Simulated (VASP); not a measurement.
The cell holds one MgF2 (rutile) (110) slab, with vacuum along c, ions free to move until forces fall under 0.03 eV/Å, no reconstruction beyond this cell, dipole correction on. Ionisation potential and electron affinity count from the cell's own band edges, surface states included.

```
MgF2
1.0
    3.08733     0.00000     0.00000
    0.00000     6.61946     0.00000
    0.00000     0.00000    25.12615
F Mg
12 6
Direct
  0.00000   0.50000   0.31653
  0.00000   0.00000   0.44839
  0.50000   0.81304   0.36278
  0.50000   0.18696   0.36278
  0.00000   0.50000   0.41952
  0.00000   0.50000   0.58048
  0.50000   0.30058   0.50000
  0.50000   0.69942   0.50000
  0.00000   0.00000   0.55161
  0.50000   0.81304   0.63722
  0.50000   0.18696   0.63722
  0.00000   0.50000   0.68347
  0.00000   0.00000   0.37102
  0.50000   0.50000   0.36174
  0.00000   0.50000   0.50000
  0.50000   0.00000   0.50000
  0.00000   0.00000   0.62898
  0.50000   0.50000   0.63826
```

Level of theory: PBE GGA, VASP's PBE PAW potentials (set 64) (plane waves; VASP). Numerical set-up: 450 eV cut-off, 7×3×1 Γ-centred mesh, Gaussian smearing of 0.050 eV, potentials F Mg.

Slab and bulk use different k-meshes, so the surface energy is good to a few per cent at best.

Q: Predict its surface energy, ionisation potential, electron affinity.

A: 
```yaml
surface_energy: 0.62 J/m²
ionisation_potential: 8.75 eV
electron_affinity: 2.99 eV
```

The cell is a thin slab with vacuum, built from MgF2 (rutile): (110) face.
